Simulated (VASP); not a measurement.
# Ni5C2: single point with rev-vdW-DF2

The system is Ni5C2, a slab with vacuum.

```xyz
7
Lattice="2.4920 0.0000 0.0000 -1.2460 2.1581 0.0000 0.0000 0.0000 24.9360" Properties=species:S:1:pos:R:3 pbc="T T T"
Ni    0.0000    0.0000    6.5000
Ni    0.0000    1.4388    8.5340
Ni    1.2460    0.7194   10.5680
Ni    0.0000    0.0000   12.6020
Ni    0.0000    1.4388   14.6360
C     0.0000    1.4388   18.4360
C     1.2460    0.7194   18.4360
```

The cell was built by a generator and needn't be a form met in nature.

| Quantity | Value |
| --- | --- |
| Program | VASP 6.6.1 |
| Task | single point |
| Functional | rev-vdW-DF2 |
| Potentials or basis | VASP PAW PBE potentials, release 64 (Ni, C) |
| Cutoff | 520 eV |
| k mesh | 12 × 12 × 1 |
| Occupations | fermi-dirac, width 0.05 eV |
| Spin | collinear spin, ferromagnetic start |
| Starting moments | [1.0, 1.0, 1.0, 1.0, 1.0, 0.0, 0.0] μB |

```yaml
Largest_force: 0.307 eV/Å
Band_gap_on_the_k_mesh: none (metal or under the smearing width)
Net_moment: 3.29 μB per cell
Site_moments: Ni +0.67, +0.68, +0.66; C -0.00, +0.00 μB
Valence_electrons_inside_the_program's_atomic_spheres: Ni 9.18, 9.31; C 2.61
```

Forces on the atoms (eV/Å):
```
Ni   0.000  0.000  0.307
Ni   0.000  0.000 -0.111
Ni   0.000  0.000  0.001
Ni   0.000  0.000  0.108
Ni   0.000  0.000 -0.245
C    0.000  0.000 -0.035
C    0.000  0.000 -0.026
```

Levels at points of the mesh, in eV from the Fermi level:
Spin up:
```
           k point  band 26  band 27  band 28  band 29  band 30  band 31  band 32  band 33  band 34  band 35
(0.00, 0.00, 0.00)    -1.22    -1.22    -0.98    -0.98    -0.69    -0.69    -0.60    -0.60    -0.44     0.23
(0.50, 0.00, 0.00)    -0.57    -0.51    -0.37    -0.36     0.53     1.52     1.74     2.29     2.62     2.62
```
Spin down:
| k point | band 24 | band 25 | band 26 | band 27 | band 28 | band 29 |
| --- | --- | --- | --- | --- | --- | --- |
| (0.00, 0.00, 0.00) | -0.66 | -0.66 | -0.56 | -0.56 | -0.31 | -0.31 |
| (0.50, 0.00, 0.00) | 0.16 | 0.21 | 0.22 | 0.30 | 0.41 | 0.43 |

Run time: 23 min on 1 thread of Intel(R) Xeon(R) Platinum 8259CL CPU @ 2.50GHz (Skylake/Cascade Lake) (shared host), peak memory 0.79 GiB.

Caveat: the PAW data sets were made with another functional, which shifts forces and pressure a little.
